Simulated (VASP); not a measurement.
Level of theory: PBE GGA, VASP's PBE PAW potentials (set 64) (plane waves; VASP).

VASP ran on this input.

KPOINTS:
```
Automatic mesh
0
Gamma
1 1 1
0 0 0
```

File POSCAR:
```
Cd32ClTe31
1.0
 13.2498873621   0.0000000000   0.0000000000
  0.0000000000  13.2498873621   0.0000000000
  0.0000000000   0.0000000000  13.2498873621
Cd Te Cl
32 31 1
direct
  0.5000000000   0.0000000000   0.0000000000
  0.7500000000   0.2500000000   0.0000000000
  0.7500000000   0.0000000000   0.2500000000
  0.0000000000   0.0000000000   0.0000000000
  0.2500000000   0.2500000000   0.0000000000
  0.5000000000   0.5000000000   0.0000000000
  0.7500000000   0.7500000000   0.0000000000
  0.2500000000   0.0000000000   0.2500000000
  0.4981260000   0.2466770000   0.2532960000
  0.7491590000   0.4990650000   0.2511700000
  0.5000000000   0.0000000000   0.5000000000
  0.7520800000   0.2485490000   0.5036900000
  0.7500000000   0.0000000000   0.7500000000
  0.0000000000   0.5000000000   0.0000000000
  0.2500000000   0.7500000000   0.0000000000
  0.0000000000   0.2500000000   0.2500000000
  0.2500000000   0.5000000000   0.2500000000
  0.5000000000   0.7500000000   0.2500000000
  0.0000000000   0.0000000000   0.5000000000
  0.2500000000   0.2500000000   0.5000000000
  0.4995900000   0.4978740000   0.5029760000
  0.7500000000   0.7500000000   0.5000000000
  0.2500000000   0.0000000000   0.7500000000
  0.5000000000   0.2500000000   0.7500000000
  0.7500000000   0.5000000000   0.7500000000
  0.0000000000   0.7500000000   0.2500000000
  0.0000000000   0.5000000000   0.5000000000
  0.2500000000   0.7500000000   0.5000000000
  0.0000000000   0.2500000000   0.7500000000
  0.2500000000   0.5000000000   0.7500000000
  0.5000000000   0.7500000000   0.7500000000
  0.0000000000   0.7500000000   0.7500000000
  0.6250000000   0.1250000000   0.1250000000
  0.8750000000   0.3750000000   0.1250000000
  0.8750000000   0.1250000000   0.3750000000
  0.1250000000   0.1250000000   0.1250000000
  0.3750000000   0.3750000000   0.1250000000
  0.6250000000   0.6250000000   0.1250000000
  0.8750000000   0.8750000000   0.1250000000
  0.3750000000   0.1250000000   0.3750000000
  0.8750000000   0.6250000000   0.3750000000
  0.6250000000   0.1250000000   0.6250000000
  0.8750000000   0.3750000000   0.6250000000
  0.8750000000   0.1250000000   0.8750000000
  0.1250000000   0.6250000000   0.1250000000
  0.3750000000   0.8750000000   0.1250000000
  0.1250000000   0.3750000000   0.3750000000
  0.3750000000   0.6250000000   0.3750000000
  0.6250000000   0.8750000000   0.3750000000
  0.1250000000   0.1250000000   0.6250000000
  0.3750000000   0.3750000000   0.6250000000
  0.6250000000   0.6250000000   0.6250000000
  0.8750000000   0.8750000000   0.6250000000
  0.3750000000   0.1250000000   0.8750000000
  0.6250000000   0.3750000000   0.8750000000
  0.8750000000   0.6250000000   0.8750000000
  0.1250000000   0.8750000000   0.3750000000
  0.1250000000   0.6250000000   0.6250000000
  0.3750000000   0.8750000000   0.6250000000
  0.1250000000   0.3750000000   0.8750000000
  0.3750000000   0.6250000000   0.8750000000
  0.6250000000   0.8750000000   0.8750000000
  0.1250000000   0.8750000000   0.8750000000
  0.6253600000   0.3786060000   0.3780660000
```

**INCAR**
```
LWAVE = .False.
GGA = PE   ! PBE
NELECT = 575.0
SYSTEM = Cd32ClTe31
ALGO = Fast
ISPIN = 2   ! spin-polarised
NELMIN = 4
LCHARG = .False.
MAGMOM = 64*0.0156
ISMEAR = 0   ! Gaussian
PREC = Normal
LMAXMIX = 4
ENCUT = 400   ! plane-wave cut-off (eV)
NUPDOWN = 1
ISYM = 0
EDIFF = 1E-5
EDIFFG = -0.03
NSW = 60   ! most ionic steps
LORBIT = 10
SIGMA = 0.05   ! width (eV)
LREAL = Auto   ! projection in real space or not
IBRION = 2   ! conjugate gradients
ISIF = 2   ! forces and stress, cell fixed
LASPH = .True.
NELM = 100
```

POTCAR, in this order: Cd Te Cl (PBE.64 set). Program: vasp_gam.

The resulting files:

### OUTCAR
```
 ion  position               nearest neighbor table
   1  0.500  0.000  0.000-  33 2.87  46 2.87  54 2.87  62 2.87
   2  0.750  0.250  0.000-  33 2.87  34 2.87  44 2.87  55 2.87
   3  0.750  0.000  0.250-  33 2.87  35 2.87  39 2.87  49 2.87
   4  0.000  0.000  0.000-  36 2.87  39 2.87  44 2.87  63 2.87
   5  0.250  0.250  0.000-  36 2.87  37 2.87  54 2.87  60 2.87
   6  0.500  0.500  0.000-  37 2.87  38 2.87  55 2.87  61 2.87
   7  0.750  0.750  0.000-  38 2.87  39 2.87  56 2.87  62 2.87
   8  0.250  0.000  0.250-  36 2.87  40 2.87  46 2.87  57 2.87
   9  0.498  0.247  0.253-  40 2.80  33 2.88  37 2.91  64 2.94
  10  0.749  0.499  0.251-  64 2.84  41 2.87  34 2.88  38 2.88
  11  0.500  0.000  0.500-  40 2.87  42 2.87  49 2.87  59 2.87
  12  0.752  0.249  0.504-  43 2.84  42 2.85  35 2.87  64 2.93
  13  0.750  0.000  0.750-  42 2.87  44 2.87  53 2.87  62 2.87
  14  0.000  0.500  0.000-  34 2.87  45 2.87  56 2.87  60 2.87
  15  0.250  0.750  0.000-  45 2.87  46 2.87  61 2.87  63 2.87
  16  0.000  0.250  0.250-  34 2.87  35 2.87  36 2.87  47 2.87
  17  0.250  0.500  0.250-  37 2.87  45 2.87  47 2.87  48 2.87
  18  0.500  0.750  0.250-  38 2.87  46 2.87  48 2.87  49 2.87
  19  0.000  0.000  0.500-  35 2.87  50 2.87  53 2.87  57 2.87
  20  0.250  0.250  0.500-  40 2.87  47 2.87  50 2.87  51 2.87
  21  0.500  0.498  0.503-  51 2.83  64 2.83  52 2.87  48 2.90
  22  0.750  0.750  0.500-  41 2.87  49 2.87  52 2.87  53 2.87
  23  0.250  0.000  0.750-  50 2.87  54 2.87  59 2.87  63 2.87
  24  0.500  0.250  0.750-  42 2.87  51 2.87  54 2.87  55 2.87
...
```

OSZICAR:
```
       N       E                     dE             d eps       ncg     rms          rms(c)
DAV:   1     0.472834193991E+04    0.47283E+04   -0.24520E+05  1396   0.126E+03
DAV:   2     0.239145863072E+03   -0.44892E+04   -0.42929E+04  1550   0.351E+02
DAV:   3    -0.153186795795E+03   -0.39233E+03   -0.38781E+03  1550   0.104E+02
DAV:   4    -0.162705016768E+03   -0.95182E+01   -0.94833E+01  1536   0.148E+01
DAV:   5    -0.162954636706E+03   -0.24962E+00   -0.24954E+00  1592   0.222E+00    0.278E+01
RMM:   6    -0.155536895103E+03    0.74177E+01   -0.17773E+01  1380   0.658E+00    0.227E+01
RMM:   7    -0.155030831338E+03    0.50606E+00   -0.82727E+00  1380   0.298E+00    0.708E+00
RMM:   8    -0.155027190351E+03    0.36410E-02   -0.48534E-01  1380   0.116E+00    0.229E+00
RMM:   9    -0.155022892186E+03    0.42982E-02   -0.66650E-02  1381   0.385E-01    0.129E+00
RMM:  10    -0.155022752250E+03    0.13994E-03   -0.14686E-02  1399   0.170E-01    0.593E-01
RMM:  11    -0.155023031546E+03   -0.27930E-03   -0.38419E-03  1427   0.969E-02    0.147E-01
RMM:  12    -0.155023379370E+03   -0.34782E-03   -0.72421E-04  1396   0.473E-02    0.737E-02
RMM:  13    -0.155023395256E+03   -0.15886E-04   -0.16647E-04  1176   0.208E-02    0.485E-02
RMM:  14    -0.155023402971E+03   -0.77149E-05   -0.51043E-05  1049   0.102E-02
   1 F= -.15502340E+03 E0= -.15500413E+03  d E =-.155023E+03  mag=     1.0000
       N       E                     dE             d eps       ncg     rms          rms(c)
DAV:   1    -0.155062029686E+03   -0.38634E-01   -0.16247E+01  1464   0.528E+00    0.842E-01
RMM:   2    -0.155071360183E+03   -0.93305E-02   -0.12335E-01  1380   0.530E-01    0.189E-01
RMM:   3    -0.155072670406E+03   -0.13102E-02   -0.17369E-02  1380   0.203E-01    0.160E-01
RMM:   4    -0.155072628901E+03    0.41505E-04   -0.27135E-03  1381   0.796E-02    0.103E-01
RMM:   5    -0.155072633091E+03   -0.41900E-05   -0.88267E-04  1374   0.420E-02    0.296E-02
RMM:   6    -0.155072646457E+03   -0.13366E-04   -0.14806E-04  1134   0.161E-02    0.232E-02
RMM:   7    -0.155072650777E+03   -0.43203E-05   -0.42053E-05   984   0.887E-03
   2 F= -.15507265E+03 E0= -.15505337E+03  d E =-.492478E-01  mag=     1.0000
       N       E                     dE             d eps       ncg     rms          rms(c)
DAV:   1    -0.155080172214E+03   -0.75258E-02   -0.40541E+01  1416   0.841E+00    0.133E+00
RMM:   2    -0.155103526968E+03   -0.23355E-01   -0.30680E-01  1380   0.853E-01    0.296E-01
RMM:   3    -0.155106741065E+03   -0.32141E-02   -0.42714E-02  1380   0.325E-01    0.257E-01
RMM:   4    -0.155106660032E+03    0.81033E-04   -0.65877E-03  1380   0.127E-01    0.174E-01
RMM:   5    -0.155106642545E+03    0.17487E-04   -0.22823E-03  1380   0.682E-02    0.447E-02
RMM:   6    -0.155106675876E+03   -0.33331E-04   -0.38217E-04  1238   0.258E-02    0.352E-02
RMM:   7    -0.155106684542E+03   -0.86666E-05   -0.94706E-05  1055   0.137E-02
   3 F= -.15510668E+03 E0= -.15508740E+03  d E =-.832816E-01  mag=     1.0000
       N       E                     dE             d eps       ncg     rms          rms(c)
DAV:   1    -0.155106838675E+03   -0.16280E-03   -0.34898E-01  1496   0.791E-01    0.117E-01
RMM:   2    -0.155107039886E+03   -0.20121E-03   -0.26198E-03  1380   0.788E-02    0.278E-02
RMM:   3    -0.155107069035E+03   -0.29149E-04   -0.37576E-04  1369   0.306E-02    0.266E-02
RMM:   4    -0.155107068007E+03    0.10280E-05   -0.60809E-05  1042   0.120E-02
   4 F= -.15510707E+03 E0= -.15508779E+03  d E =-.836650E-01  mag=     1.0000
       N       E                     dE             d eps       ncg     rms          rms(c)
DAV:   1    -0.155111322975E+03   -0.42539E-02   -0.39290E+00  1416   0.290E+00    0.271E-01
RMM:   2    -0.155113104656E+03   -0.17817E-02   -0.22518E-02  1380   0.256E-01    0.704E-02
RMM:   3    -0.155113377566E+03   -0.27291E-03   -0.32914E-03  1384   0.987E-02    0.656E-02
RMM:   4    -0.155113360225E+03    0.17341E-04   -0.47849E-04  1382   0.371E-02    0.363E-02
RMM:   5    -0.155113360724E+03   -0.49831E-06   -0.13256E-04  1333   0.185E-02    0.120E-02
RMM:   6    -0.155113362237E+03   -0.15137E-05   -0.22213E-05   893   0.711E-03
   5 F= -.15511336E+03 E0= -.15509408E+03  d E =-.629423E-02  mag=     1.0000
       N       E                     dE             d eps       ncg     rms          rms(c)
DAV:   1    -0.155104246977E+03    0.91137E-02   -0.33571E+01  1398   0.850E+00    0.785E-01
RMM:   2    -0.155119803692E+03   -0.15557E-01   -0.19451E-01  1380   0.758E-01    0.207E-01
RMM:   3    -0.155122153690E+03   -0.23500E-02   -0.28325E-02  1386   0.289E-01    0.199E-01
RMM:   4    -0.155122012108E+03    0.14158E-03   -0.39384E-03  1382   0.108E-01    0.120E-01
RMM:   5    -0.155121981543E+03    0.30564E-04   -0.12356E-03  1380   0.554E-02    0.360E-02
RMM:   6    -0.155121991455E+03   -0.99114E-05   -0.19819E-04  1365   0.208E-02    0.237E-02
RMM:   7    -0.155121997089E+03   -0.56337E-05   -0.55403E-05  1032   0.109E-02
   6 F= -.15512200E+03 E0= -.15510272E+03  d E =-.149291E-01  mag=     1.0000
       N       E                     dE             d eps       ncg     rms          rms(c)
DAV:   1    -0.155122825973E+03   -0.83452E-03   -0.36678E+00  1448   0.285E+00    0.339E-01
RMM:   2    -0.155124897588E+03   -0.20716E-02   -0.25294E-02  1380   0.270E-01    0.735E-02
RMM:   3    -0.155125224922E+03   -0.32733E-03   -0.37505E-03  1390   0.105E-01    0.752E-02
RMM:   4    -0.155125217143E+03    0.77792E-05   -0.51876E-04  1387   0.396E-02    0.467E-02
RMM:   5    -0.155125216261E+03    0.88114E-06   -0.15300E-04  1320   0.199E-02    0.130E-02
RMM:   6    -0.155125219048E+03   -0.27870E-05   -0.27496E-05   920   0.770E-03
   7 F= -.15512522E+03 E0= -.15510594E+03  d E =-.322196E-02  mag=     1.0000
       N       E                     dE             d eps       ncg     rms          rms(c)
DAV:   1    -0.155125340769E+03   -0.12451E-03   -0.10637E+00  1416   0.153E+00    0.179E-01
RMM:   2    -0.155125944424E+03   -0.60366E-03   -0.73587E-03  1380   0.145E-01    0.390E-02
RMM:   3    -0.155126040569E+03   -0.96145E-04   -0.10898E-03  1390   0.568E-02    0.425E-02
RMM:   4    -0.155126038443E+03    0.21261E-05   -0.15075E-04  1388   0.213E-02    0.267E-02
RMM:   5    -0.155126038446E+03   -0.29395E-08   -0.46014E-05   993   0.109E-02
   8 F= -.15512604E+03 E0= -.15510676E+03  d E =-.404136E-02  mag=     1.0000
```

OUTCAR:
```
------------------------ aborting loop because EDIFF is reached ----------------------------------------
  FORCE on cell =-STRESS in cart. coord.  units (eV):
  Direction    XX          YY          ZZ          XY          YZ          ZX
  --------------------------------------------------------------------------------------
  Total      -18.5340266    -18.5182209    -18.5768711     -0.0504245     -0.0120261      0.0618369
  in kB      -12.7656757    -12.7547891    -12.7951856     -0.0347308     -0.0082832      0.0425914
  external PRESSURE =     -12.7718835 kB  Pullay stress =       0.0000000 kB
  volume of cell :     2326.14
      direct lattice vectors                 reciprocal lattice vectors
    13.249887362  0.000000000  0.000000000     0.075472340  0.000000000  0.000000000
     0.000000000 13.249887362  0.000000000     0.000000000  0.075472340  0.000000000
     0.000000000  0.000000000 13.249887362     0.000000000  0.000000000  0.075472340
  FREE ENERGIE OF THE ION-ELECTRON SYSTEM (eV)
  ---------------------------------------------------
  free  energy   TOTEN  =      -155.1260384458 eV

  energy  without entropy=     -155.0874742839  energy(sigma->0) =     -155.10675636

 total charge

# of ion       s       p       d       tot
------------------------------------------
    1        0.450   0.278   9.530  10.257
    2        0.451   0.283   9.530  10.264
    3        0.451   0.283   9.530  10.264
    4        0.450   0.280   9.530  10.260
    5        0.450   0.278   9.530  10.257
    6        0.451   0.284   9.530  10.265
    7        0.450   0.278   9.530  10.257
    8        0.450   0.278   9.530  10.257
    9        0.455   0.244   9.539  10.237
   10        0.452   0.245   9.540  10.236
   11        0.451   0.284   9.530  10.265
   12        0.455   0.244   9.538  10.238
   13        0.450   0.278   9.530  10.258
   14        0.450   0.278   9.530  10.257
   15        0.450   0.280   9.530  10.260
   16        0.451   0.283   9.530  10.264
   17        0.451   0.284   9.529  10.264
   18        0.451   0.284   9.529  10.264
   19        0.450   0.278   9.530  10.258
   20        0.451   0.284   9.529  10.265
   21        0.451   0.246   9.540  10.237
   22        0.451   0.284   9.529  10.265
   23        0.450   0.281   9.530  10.261
   24        0.451   0.284   9.529  10.265
   25        0.451   0.284   9.529  10.265
   26        0.450   0.278   9.530  10.257
   27        0.451   0.284   9.530  10.265
   28        0.450   0.278   9.530  10.258
   29        0.450   0.278   9.530  10.258
   30        0.450   0.278   9.530  10.257
   31        0.450   0.278   9.530  10.258
   32        0.450   0.280   9.530  10.260
   33        1.348   2.031   0.017   3.396
   34        1.348   2.031   0.017   3.396
   35        1.348   2.031   0.017   3.396
   36        1.347   2.033   0.017   3.396
   37        1.348   2.032   0.017   3.396
   38        1.348   2.032   0.017   3.396
   39        1.347   2.033   0.017   3.396
   40        1.348   2.031   0.017   3.396
   41        1.348   2.032   0.017   3.397
   42        1.348   2.032   0.017   3.396
   43        1.348   2.032   0.017   3.397
   44        1.347   2.032   0.017   3.396
   45        1.347   2.033   0.017   3.396
   46        1.347   2.033   0.017   3.396
   47        1.347   2.035   0.017   3.399
   48        1.348   2.032   0.017   3.396
   49        1.347   2.035   0.017   3.399
   50        1.347   2.033   0.017   3.397
   51        1.348   2.032   0.017   3.396
   52        1.348   2.032   0.017   3.396
   53        1.347   2.033   0.017   3.397
   54        1.347   2.033   0.017   3.397
   55        1.347   2.034   0.017   3.399
   56        1.347   2.033   0.017   3.397
   57        1.348   2.027   0.016   3.391
   58        1.347   2.033   0.017   3.397
   59        1.347   2.033   0.017   3.397
   60        1.348   2.027   0.016   3.391
   61        1.347   2.033   0.017   3.396
   62        1.348   2.027   0.016   3.391
   63        1.347   2.034   0.017   3.398
   64        1.598   3.475   0.000   5.073
--------------------------------------------------
tot         57.789  75.305 305.510 438.604

 magnetization (x)

# of ion       s       p       d       tot
------------------------------------------
    1       -0.001   0.000   0.002   0.002
    2       -0.001   0.001   0.002   0.002
    3       -0.001   0.001   0.002   0.002
    4       -0.001   0.000   0.002   0.002
    5       -0.001   0.000   0.002   0.002
    6       -0.001   0.000   0.002   0.002
    7       -0.001   0.000   0.002   0.002
    8       -0.001   0.000   0.002   0.002
    9       -0.000   0.000   0.001   0.001
   10       -0.000   0.000   0.001   0.001
   11       -0.001   0.000   0.002   0.002
   12       -0.000   0.000   0.001   0.001
   13       -0.001   0.000   0.002   0.002
   14       -0.001   0.000   0.002   0.002
   15       -0.001   0.000   0.002   0.002
   16       -0.001   0.001   0.002   0.002
   17       -0.001   0.001   0.002   0.002
...
```
(Selected blocks of OUTCAR.)

CONTCAR:
```
Cd32ClTe31
   1.00000000000000
    13.2498873621000008    0.0000000000000000    0.0000000000000000
     0.0000000000000000   13.2498873621000008    0.0000000000000000
     0.0000000000000000    0.0000000000000000   13.2498873621000008
  Cd              Te              Cl
    32    31     1
Direct
     0.4995998204001927    0.0004423302923254    0.0005253439680238
     0.7499776003243701    0.2501566081776223    0.9991313061335507
     0.7499247628544990    0.9989837040534648    0.2500056109507074
     0.0001406271929292    0.9997966036326033    0.9998230894187289
     0.2505434463407762    0.2499388065716076    0.0006341772812561
     0.5000085829245945    0.4997985064635127    0.9990910586632223
     0.7500114530067749    0.7494243114572627    0.0006158265456543
     0.2501833825301367    0.0000747688207842    0.2496777729940630
     0.4951066145246465    0.2450986674450644    0.2467449469087712
     0.7529030193705114    0.5033096864248483    0.2472045786340854
     0.5003590986861303    0.9981435837582320    0.5001709021117117
     0.7554148655070965    0.2452334781083154    0.5058418646303314
     0.7501781510565243    0.0002164357149967    0.7497199397192554
     0.9994707602283130    0.5004626365942214    0.0005684468005065
     0.2496918625197950    0.7502573230818285    0.9997508823126092
     0.0009565458036999    0.2501169697915439    0.2499568093581704
     0.2493305230315902    0.4999775266338604    0.2501456579204515
     0.4999473815509718    0.7505585954667788    0.2501440689580148
     0.9995992089219794    0.0003116863758318    0.5003806739657531
     0.2486623340298755    0.2501692766405648    0.5001616603436991
     0.4966290826641888    0.5031612742368756    0.5040946122086670
     0.7500493325597178    0.7508385100571864    0.4998764390389358
     0.2497059527479249    0.9997581856443538    0.7503319971836139
     0.5000318001697691    0.2500119303894346    0.7512027292686371
     0.7497866874105100    0.5002042580497609    0.7511533759782761
     0.9994886103523127    0.7494534608069441    0.2498936175504908
     0.0013718756178426    0.5002054210212986    0.4996380357504638
     0.2504259904493039    0.7495050079319696    0.5002223650751685
     0.9998311528566155    0.2498554931323194    0.7499110180625546
     0.2503063200703896    0.5002803036277677    0.7497059230357669
     0.4997457773133481    0.7495764659606685    0.7497266723628073
     0.0002328069193971    0.7502889934781841    0.7502767131697810
     0.6261160755612960    0.1262159915375876    0.1263734945252351
     0.8736416991665481    0.3740013771114579    0.1264019128920710
     0.8740026786836680    0.1260315586385835    0.3738717479180905
     0.1250222673552676    0.1251286489096056    0.1251527765708918
     0.3764433562640215    0.3761324495784180    0.1264635007744275
     0.6237258066192531    0.6235454395167473    0.1263709284325446
     0.8748451849619133    0.8749393666161831    0.1252006515961796
     0.3756759588309234    0.1254538275587178    0.3771287942758513
     0.8738519413986274    0.6237332021388895    0.3763082214173345
     0.6234558166494754    0.1257725255004965    0.6242690658094168
     0.8745173333276751    0.3769403949177020    0.6245503996232245
     0.8748084494096969    0.1251171421401042    0.8750428621787834
     0.1252019702647849    0.6248602713728653    0.1252512441461650
     0.3751316613304878    0.8748186043008195    0.1251910866859820
     0.1250481975230149    0.3750945695703496    0.3749295735537632
     0.3763551333168751    0.6236045654882720    0.3743127615014713
     0.6250517463444403    0.8747541983619282    0.3749781677103057
     0.1249347700755063    0.1250359819739387    0.6250876029993548
     0.3759646860814195    0.3736114269314193    0.6242257039129070
     0.6261557877722681    0.6239831809516393    0.6239934072782527
     0.8748348698545347    0.8748920663301442    0.6249100865111449
     0.3749811742883328    0.1251271624075177    0.8750326753476169
     0.6249213445524175    0.3750560035448601    0.8750781993437572
     0.8748584893280229    0.6249932898629544    0.8750348510966443
     0.1249651056824728    0.8748197488035726    0.3752077320663517
     0.1249976252959048    0.6249655229240501    0.6249635695126117
     0.3749797598813920    0.8749009882413211    0.6250769196630811
     0.1250921848740278    0.3750596790794999    0.8752538392711028
     0.3751442436064362    0.6247884153909754    0.8751982004588625
     0.6248997009726603    0.8749406092510710    0.8751648618687313
     0.1249678436108701    0.8750300663733540    0.8750449895928921
     0.6251067071790330    0.3768119148329203    0.3768000551612145
```

The cell is charged, with a uniform compensating background. The supercell is sampled at Γ alone, which is coarse: total energies, pressure and levels can be off, energies of defects by several tenths of an eV.

The cell is a supercell with a defect, built from CdTe (zinc blende): Cl_Te, charge +2. Cl on a Te site is a single donor, so the second electron is taken from the host's valence band: the unpaired spin is spread over the Te atoms (about 0.02 μB each) and hardly touches Cl. This is in effect Cl_Te at +1 with a delocalised hole, not a localised +2 state of the defect.
